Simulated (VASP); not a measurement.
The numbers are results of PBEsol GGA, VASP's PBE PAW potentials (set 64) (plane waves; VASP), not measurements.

VASP input:

File POSCAR:
```
Ir3W
1
    4.5960000000     0.0000000000     0.0000000000
   -2.2980000000     3.9802530000     0.0000000000
    0.0000000000     0.0000000000     4.3900000000
W Ir
2 6
Direct
  0.3467720000   0.6737880000   0.2586800000
  0.6589200000   0.3318180000   0.7558320000
  0.8444660000   0.6825140000   0.2465780000
  0.1748070000   0.8356000000   0.7372520000
  0.3169160000   0.1519630000   0.2428980000
  0.1628380000   0.3359040000   0.7595210000
  0.8335850000   0.1562810000   0.2519010000
  0.6616970000   0.8321320000   0.7473400000
```

**INCAR**
```
# general
SYSTEM =Ir3W
PREC   =Accurate
ENCUT  =300
LREAL  =.FALSE.
LASPH  =.TRUE.

# electronic loop
EDIFF  =1E-6
NELM   =100
ALGO   =Normal
LMAXMIX=6

# smearing
ISMEAR =0
SIGMA  =0.2

# functional
GGA    =PS

# ions
ISIF   =2

# output
LWAVE  =.FALSE.
LCHARG =.FALSE.
```

KPOINTS:
```
Automatic mesh
0
Gamma
  6 6 5
```

POTCAR, in this order: W_sv Ir (PBE.64 set). Program: vasp_std.

Q: What will the output report for the number of irreducible k-points (NKPTS), largest plane-wave count, number of space-group operations, FFT grid (NGX, NGY, NGZ)?

A: 
- number of irreducible k-points (NKPTS): 92
- largest plane-wave count: 962
- number of space-group operations: 1
- FFT grid (NGX, NGY, NGZ): 28 × 28 × 28

The structure comes from a measured Ir3W entry of the Crystallography Open Database, but its lattice constant a = 4.596 Å is evidently too short for the real alloy: the run gives a pressure of about 355 GPa. The counts hold for the cell as typed, not for Ir3W at ambient pressure. The cell was not relaxed at this level, atoms are displaced from their ideal sites.
